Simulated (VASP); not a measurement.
Method: r2SCAN meta-GGA, VASP's PBE PAW potentials (set 64) (plane waves; VASP 6.6.1).

Input for VASP

**KPOINTS**
```
Automatic mesh
0
Gamma
10 10 10
0 0 0
```

**INCAR**
```
NSW  =  40
METAGGA  =  R2SCAN
SYSTEM  =  GaN
SIGMA  =  0.05
PREC  =  Accurate
IBRION  =  2   # conjugate gradients
NELM  =  100   # most electronic steps
EDIFFG  =  -0.01   # ionic stop
EDIFF  =  1E-7
ALGO  =  Normal   # blocked Davidson
PSTRESS  =  100   # kbar
LMIXTAU  =  T
ISMEAR  =  0
LASPH  =  T   # aspherical one-centre terms
ENCUT  =  600
LMAXMIX  =  4   # l cut-off of mixed one-centre charges
LWAVE  =  F
ISIF  =  3
LCHARG  =  F
LREAL  =  F
```

POSCAR:
```
GaN
1
    0.0000000000     2.2189415139     2.2189415139
    2.2189415139    -0.0000000000     2.2189415139
    2.2189415139     2.2189415139    -0.0000000000
Ga N
1 1
Direct
  0.0000000000   0.0000000000   0.0000000000
  0.2500000000   0.2500000000   0.2500000000
```

POTCAR, in this order: Ga_d N (PBE.64 set). Program: vasp_std.

### Question
Predict the energy per atom (σ→0, without the PV term) and the band gap (on the k-mesh).

### Answer

| Property | Result |
|---|---|
| energy per atom (σ→0) | -10.933 eV/atom |
| band gap (on the k-mesh) | 2.43 eV |

**OSZICAR**
```
...
DAV:  17    -0.218666541724E+02    0.68417E-05   -0.72865E-06  1608   0.684E-02    0.126E-02
DAV:  18    -0.218666602969E+02   -0.61245E-05   -0.42190E-06  1292   0.339E-02    0.769E-03
DAV:  19    -0.218666598546E+02    0.44227E-06   -0.21883E-06  1663   0.223E-02    0.156E-03
DAV:  20    -0.218666604580E+02   -0.60337E-06   -0.19635E-07  1120   0.640E-03    0.263E-03
DAV:  21    -0.218666603550E+02    0.10297E-06   -0.61904E-08   856   0.385E-03    0.210E-03
DAV:  22    -0.218666607719E+02   -0.41687E-06   -0.21606E-08   646   0.176E-03    0.838E-04
DAV:  23    -0.218666607172E+02    0.54682E-07   -0.64942E-09   646   0.173E-03
   1 F= -.20502841E+02 E0= -.20502841E+02  d E =-.205028E+02
```

The compound is GaN in the zinc blende structure, a metastable form; wurtzite is the usual one. It was relaxed first under an external pressure of 10 GPa. With PSTRESS set, F and E0 in the last OSZICAR line are enthalpies, which include PV; the energy in the table leaves PV out.
